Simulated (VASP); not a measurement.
Input:

```
C
1.0
    0.00000     1.78159     1.78159
    1.78159     0.00000     1.78159
    1.78159     1.78159     0.00000
C
2
Direct
  0.00000   0.00000   0.00000
  0.25000   0.25000   0.25000
```

Level of theory: r2SCAN meta-GGA, VASP's PBE PAW potentials (set 64) (plane waves; VASP). Run with 600 eV cut-off, 14×14×14 Γ-centred mesh, Gaussian smearing of 0.050 eV, potentials C.

Stress in GPa, positive for a compressed cell; the cube axes lie along x, y and z, and the ions stay on their sites.

```tsv
strain	σxx	σyy	σzz
none	-0.76	-0.76	-0.76
εzz = +0.5 %	-1.34	-1.34	-6.26
εzz = -0.5 %	-0.14	-0.14	4.82
εzz = +1.0 %	-1.87	-1.87	-11.69
εzz = -1.0 %	0.53	0.53	10.47
εzz = +1.5 %	-2.35	-2.35	-17.04
εzz = -1.5 %	1.25	1.25	16.19
εzz = +2.0 %	-2.80	-2.80	-22.33
εzz = -2.0 %	2.01	2.01	21.99
```

Task: Fit C11 and C12 to these rows, and predict the stress for εzz = +3.0 %.

Result: Least squares on Δσ_i = −C11 ε_i − C12 (ε_j + ε_k) over all components shown gives C11 = 1108 GPa and C12 = 120 GPa, and so σxx, σyy, σzz = -4.36, -4.36, -34.00 GPa. The run gave -3.58, -3.58, -32.68 GPa; the difference holds the non-linear terms and numerical noise.

Left out are shears, moved atoms, failed runs and, from the fit, strains over 2.5 %.

The compound is C in the diamond structure.
